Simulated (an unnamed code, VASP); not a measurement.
**Te2Mo (2H-MoTe2 bilayer, 2H (AA')): VASP beside the unnamed code**

One calculation is typed for both programs; each brings its own data sets. How far apart do they land? Of the first pair: The structure shown is the start of the unnamed-code relaxation below; VASP solves that cell, so the two are compared at the walk's first step.

Main program and level: unnamed code; plane waves, with VASP 6.6.1 beside it; PBE with D3(BJ).

### 1. The structure

The cell holds 6 atoms: 4 Te and 2 Mo. Cell: a = 3.550 Å, b = 3.550 Å, c = 45.496 Å, α = 90.0°, β = 90.0°, γ = 120.0°. Vacuum lies along c. The height across the vacuum is the one that the program set for its solve, not the one typed.

### 2. The unnamed code: relaxation, PBE with D3(BJ)

The unnamed code runs on its default PAW (the set named soft_2) files.

The two programs are compared at the cell with which this relaxation starts, whose forces are those of its first step.

File input.yaml:

```yaml
crystal:
  lattice:
    - [3.55, 0.0, 0.0]
    - [-1.775, 3.0743901834, 0.0]
    - [0.0, 0.0, 26.8482052597]
  atoms:
    - { symbol: Te, position: [0.3333333333, 0.6666666667, 0.2979715002] }
    - { symbol: Mo, position: [0.0, 0.0, 0.3682574391] }
    - { symbol: Te, position: [0.3333333333, 0.6666666667, 0.438543378] }
    - { symbol: Te, position: [0.0, 0.0, 0.561456622] }
    - { symbol: Mo, position: [0.3333333333, 0.6666666667, 0.6317425609] }
    - { symbol: Te, position: [0.0, 0.0, 0.7020284998] }
  periodic: [true, true, false]
kpoints:
  mp_grid: { grid: [9, 9, 1] }
hamiltonian:
  xc: pbe
  dispersion: d3bj
scf:
  occupations: { method: fermi_dirac, width: 0.05 }
relax:
  f_tol: 0.01
  max_steps: 90
  cell: {}
```

Command:

```console
dft run input.yaml --threads 4 --pin off --max-ram 8192MiB --backend cpu --events-out ev --progress --plain --runs-dir out
```

Numbers of over 12 decimals in the logs are rounded to 6 here.

The log of the run:

```text
Warning: crystal.periodic: the lattice vector that does not repeat stood 0.000° off the slab's normal, 26.848 Å along it as the deck builds it. The run solves the slab on a vector along the normal, 45.496 Å long, with every atom where it was (on the deck's vector they left 16.00 Å outside them, and the widest stretch free of ions among them is 3.30 Å). A fractional position that the run reports is one of the run's ce [...]
crystal.periodic: the lattice vector that does not repeat stood 0.000° off the slab's normal, 26.848 Å along it as the deck builds it. The run solves the slab on a vector along the normal, 45.496 Å long, with every atom where it was (on the deck's vector they left 16.00 Å outside them, and the widest stretch free of ions among them is 3.30 Å). A fractional position that the run reports is one of the run's cell, which [...]
Engine: dft, x86_64-unknown-linux-gnu
Pseudopotentials: kind: paw
Pseudopotential: Te, paw, valence charge 16, recommended cutoff 420 eV (normal), Te.paw
Pseudopotential: Mo, paw, valence charge 14, recommended cutoff 420 eV (normal), Mo.paw
Functional definition: PBE
  parameter kappa = 0.804
  parameter beta = 0.066725
  exchange = pbe_x(kappa = kappa, mu = beta*pi^2/3)
  correlation = pbe_c(beta = beta)
Crystal: 6 atoms, lattice volume = 496.552 Å³
Basis set: ecut = 420 eV, 9627 PW (Γ), exchange–correlation on 48×48×640 points (8 copies of the dense FFT grid, shifted against one another)
Bands: 56, of which v1, the nominal top of the filled ones, is band 46 counted from 1 (45 counted from 0)
Symmetry: 12 space group operations
Space group: P-3m1 (ITA 164), of the structure as read, at distance tolerance 7.9e-5 Å
k-points: 12 of 81
Non-local potential: Te, projectors of the file, l = 0: 2, l = 1: 2, l = 2: 2, l = 3: 2
Non-local potential: Mo, projectors of the file, l = 0: 3, l = 1: 2, l = 2: 2, l = 3: 1
PAW form: soft (Blöchl's): semilocal exchange-correlation on the pseudo side does not see the compensation charge
PAW one-centre angular grid: Te, 590 points (default); XC on 64 Gauss nodes
PAW one-centre angular grid: Mo, 590 points (default); XC on 64 Gauss nodes
Initial density: superposition of atomic densities (neutral atoms: chi_scale 0, normalization atom), corrected by the library's trained network
Initial wavefunctions: pseudopotential atomic-orbital guess
Functional: x = pbe(κ = 0.804, μ = 0.219515), c = pbe(β = 0.066725)
[...]
SCF iter  12: F=-37836.208808 eV  HF=-37836.208808 eV  |F-HF|=2.33e-10  |Δ(HF+E_count)|=   1.62e-9  Δρ=3.47e-8  dr2=8.68e-12  ethr=1.00e-12  ⟨swp⟩=8.9  Hψ=4849  notcnv=0
SCF 3 converged in 12 iterations: F = -37836.208808 eV  dr2 = 8.68e-12
relax step   3: F+E_penalty+E_count = -37836.20880805 eV  Δ(F+E_penalty+E_count) = -2.159e-1 eV  max|allowed force component| = 2.421e-1 eV/Å  Δτ_max = 0.0944 Å  P = -1.126 N/m  Ω = 483.191 Å³  energy of the carried Pulay correction = +7.560e-4 eV  fix = [c, alpha, beta]  reactions: c -0.000 N/m  (12 SCF iters, accepted)
[...]
relax step   4: F+E_penalty+E_count = -37836.22152213 eV  Δ(F+E_penalty+E_count) = -1.271e-2 eV  max|allowed force component| = 2.125e-2 eV/Å  Δτ_max = 0.0963 Å  P = +0.101 N/m  Ω = 482.637 Å³  energy of the carried Pulay correction = +7.878e-4 eV  fix = [c, alpha, beta]  reactions: c +0.000 N/m  (9 SCF iters, dr2 threshold 6.00e-7 eV, accepted)
[...]
relax step   5: F+E_penalty+E_count = -37836.22162435 eV  Δ(F+E_penalty+E_count) = -1.022e-4 eV  max|allowed force component| = 2.186e-3 eV/Å  Δτ_max = 0.0076 Å  P = -0.015 N/m  Ω = 482.847 Å³  energy of the carried Pulay correction = +7.757e-4 eV  fix = [c, alpha, beta]  reactions: c -0.000 N/m  (8 SCF iters, dr2 threshold 2.82e-8 eV, accepted)
[...]
relax step   6: F+E_penalty+E_count = -37836.22080253 eV  Δ(F+E_penalty+E_count) = +8.218e-4 eV  max|allowed force component| = 2.148e-3 eV/Å  Δτ_max = 0.0000 Å  P = -0.012 N/m  Ω = 482.847 Å³  fix = [c, alpha, beta]  reactions: c -0.000 N/m  stress off target by 1.23e-2 N/m on what of the cell is left free  SCF on the basis re-selected at this cell (its energy is not comparable with the rows above)  (7 SCF iters)
basis re-selected at this cell: Δ(F+E_penalty+E_count) = +8.218e-4 eV, ΔP = +0.003 N/m vs the last step (what re-selecting the basis moved, of the pressure what is left beyond the Pulay correction that the steps carried, after the strain that the cell walked since its last selection, with what the two solves' SCF thresholds leave and, on support functions, any second-order correction that the steps lacked; it is no m [...]
SCF converged after 7 iterations
Free energy (F): -37836.220803 eV
Harris-Foulkes:  -37836.220803 eV  (|F-HF|=6.40e-10)
Internal energy: -37836.220789 eV  (E = F + TS)
E sigma→0 (E₀):  -37836.220796 eV
Entropy (-TS):   -0.000014 eV (-0.002 meV/atom)
Fermi energy:    -4.251916 eV
--- Per-component energies (eV) ---
  E_band       = -2721.679646
  E_kinetic    = 1609.648771
  E_local      = -513587.208737  (includes V_loc(G=0)·N_el)
  E_nonlocal   = -952.649455
  E_hartree    = 256448.075734
  E_xc         = -865.982438
  E_vxc        = -877.193070  (∫ρ·V_xc dr)
  E_paw        = -25053.964164  (= ΣΔE_a)
  E_vpaw       = -1810.428086  (= ΣTr[D̂ρ^β])
  E_aug_tail   = -0.000610  (compensation charges beyond the density's cutoff)
  E_ewald      = 244568.706999
  E_disp       = -2.846889  (pairwise vdW)
  E_smearing   = -0.000014  (= −TS)
  E_closure    = -0.000000  (closes the sum)
  Σ components = -37836.220803   (vs F -37836.220803, Δ=0.00e0)
--- Forces (eV/Å), atoms counted from 1 ---
  atom   1  Te     0.00000000    -0.00000000    -0.00206620
  atom   2  Mo     0.00000000    -0.00000000     0.00214755
  atom   3  Te     0.00000000     0.00000000    -0.00167852
  atom   4  Te    -0.00000000     0.00000000     0.00167852
  atom   5  Mo     0.00000000     0.00000000    -0.00214755
  atom   6  Te     0.00000000     0.00000000     0.00206620
  max |Σ_I F_I| component: 9.25e-18 eV/Å
--- 2D stress c σ (N/m, compression-positive) ---
       -0.012336      -0.000000      -0.000000
        0.000000      -0.012336      -0.000000
       -0.000000      -0.000000      -0.000000
  P = ½ c Tr σ = -0.0123 N/m
--- Relaxed structure (5 steps of the walk, 4 accepted, 1 SCFs on fresh bases) ---
  F+E_penalty+E_count = -37836.22080253 eV   max|allowed force component| = 2.148e-3 eV/Å   (the final SCF, on the basis selected at the relaxed cell)
  cell:  # Å, volume = 482.8472 Å³
    - [3.500669, 0, 0]
    - [-1.750334, 3.031668, 0]
    - [0, 0, 45.496411]
  atoms:
    - { symbol: Te, position: [0.333333, 0.666667, 0.179864] }
    - { symbol: Mo, position: [-4.043958861573083e-17, -6.9388939039072276e-18, 0.219780] }
    - { symbol: Te, position: [0.333333, 0.666667, 0.259742] }
    - { symbol: Te, position: [-4.5298044807429776e-17, -6.9388939039072276e-18, 0.330375] }
    - { symbol: Mo, position: [0.333333, 0.666667, 0.370337] }
    - { symbol: Te, position: [-4.967501389602492e-17, -6.9388939039072276e-18, 0.410253] }
```

Wall time 25 s (4 threads of Intel Xeon Platinum 8375C at 2.90GHz (Ice Lake), shared host); peak memory 1.2 GiB.

### 3. VASP: single point, PBE with D3(BJ), start cell, pair 1

The same cell, functional, mesh and smearing now go to VASP, with its own data sets.

Lines of VASP's logs that name or quote its potential files are left out.

File INCAR:

```
SYSTEM = Te2Mo
PREC = Accurate
ENCUT = 400
EDIFF = 1E-06
NELM = 120
ISMEAR = -1
SIGMA = 0.05
LREAL = .FALSE.
ALGO = Normal
GGA = PE
IVDW = 12
NBANDS = 32
LASPH = .TRUE.
LORBIT = 11
LWAVE = .FALSE.
LCHARG = .FALSE.
ISIF = 2
LDIPOL = .TRUE.
IDIPOL = 3
DIPOL = 0.5 0.5 0.295
LVHAR = .TRUE.
GGA_COMPAT = .FALSE.
EFERMI = MIDGAP
NELMDL = -8
KPAR = 2
```

File POSCAR:

```
Te2Mo
1.0
    3.5500000000      0.0000000000      0.0000000000
   -1.7750000000      3.0743900000      0.0000000000
    0.0000000000      0.0000000000     45.4964110000
Te Mo
4 2
Direct
    0.3333332249      0.6666666124      0.1758380458
    0.3333332249      0.6666666124      0.2587918968
    0.9999998915      0.9999999458      0.3313250907
    0.9999998915      0.9999999458      0.4142789417
    0.9999998915      0.9999999458      0.2173149658
    0.3333332249      0.6666666124      0.3728020217
```

File KPOINTS:

```
Automatic mesh
0
Gamma
9 9 1
0 0 0
```

The projector-augmented-wave data sets are Te and Mo_sv (PBE family, release 64).

Command:

```console
mpirun -np 2 vasp_std
```

The log of the run:

```text
[banner, memory and clock lines left out]
running    2 mpi-ranks, on    1 nodes
 distrk:  each k-point on    1 cores,    2 groups
 distr:  one band on    1 cores,    1 groups

 POSCAR found type information on POSCAR TeMo
 POSCAR found :  2 types and       6 ions
 LDA part: xc-table for (Slater+PW92), standard interpolation
 POSCAR, INCAR and KPOINTS ok, starting setup
 FFT: planning ... GRIDC
 FFT: planning ... GRID_SOFT
 FFT: planning ... GRID
 WAVECAR not read
 entering main loop
       N       E                     dE             d eps       ncg     rms          rms(c)
DAV:   1     0.344439458430E+03    0.34444E+03   -0.21638E+04  1008   0.100E+03
DAV:   2    -0.764130075666E+01   -0.35208E+03   -0.34621E+03  1032   0.243E+02
DAV:   3    -0.361576902359E+02   -0.28516E+02   -0.28207E+02   960   0.629E+01
DAV:   4    -0.373281891228E+02   -0.11705E+01   -0.11639E+01  1144   0.123E+01
DAV:   5    -0.373468139523E+02   -0.18625E-01   -0.18612E-01  1008   0.185E+00
DAV:   6    -0.373475075410E+02   -0.69359E-03   -0.69325E-03  1144   0.275E-01
DAV:   7    -0.373475223915E+02   -0.14851E-04   -0.14849E-04   992   0.471E-02
DAV:   8    -0.373475230839E+02   -0.69236E-06   -0.69212E-06   936   0.772E-03    0.190E+01
DAV:   9    -0.366403998699E+02    0.70712E+00   -0.11475E+01   848   0.160E+01    0.885E+00
DAV:  10    -0.366713139028E+02   -0.30914E-01   -0.14158E+01   888   0.149E+01    0.713E+00
DAV:  11    -0.359026263116E+02    0.76869E+00   -0.27427E+00   904   0.723E+00    0.309E+00
DAV:  12    -0.359081978295E+02   -0.55715E-02   -0.58760E-01  1000   0.326E+00    0.148E+00
DAV:  13    -0.358841307682E+02    0.24067E-01   -0.12470E-01   896   0.163E+00    0.373E-01
DAV:  14    -0.358839963122E+02    0.13446E-03   -0.62439E-03  1048   0.386E-01    0.242E-01
[...]
DAV:  22    -0.358839333643E+02   -0.68821E-04   -0.41960E-06   728   0.621E-03    0.272E-03
DAV:  23    -0.358839547703E+02   -0.21406E-04   -0.48356E-07   632   0.219E-03    0.138E-03
DAV:  24    -0.358839895407E+02   -0.34770E-04   -0.12707E-06   664   0.333E-03    0.428E-03
DAV:  25    -0.358839984989E+02   -0.89582E-05   -0.21103E-07   576   0.154E-03    0.256E-03
DAV:  26    -0.358840051356E+02   -0.66367E-05   -0.14772E-07   560   0.146E-03    0.516E-04
DAV:  27    -0.358840089707E+02   -0.38351E-05   -0.11094E-07   552   0.802E-04    0.637E-04
DAV:  28    -0.358840103145E+02   -0.13438E-05   -0.23487E-08   488   0.442E-04    0.694E-04
DAV:  29    -0.358840110180E+02   -0.70353E-06   -0.15885E-08   488   0.304E-04
   1 F= -.38582786E+02 E0= -.38582775E+02  d E =-.225701E-04
```

(Continued in part 2 of 2.)

[Lines on the potential files, build, host, timing and source positions are cut from VASP's logs without a mark.]

[Logs are printed without paths, hosts, clocks, repeated set-up lines and the standing remarks that a program may print on its own settings, such as how far it seeks lower states.]

[Hosts, paths, dates, database ids (printed as entryN), source tags and the programs' standing remarks are cut or masked in the printed files.]

[VASP runs that did not converge can be left out without a line of their own.]
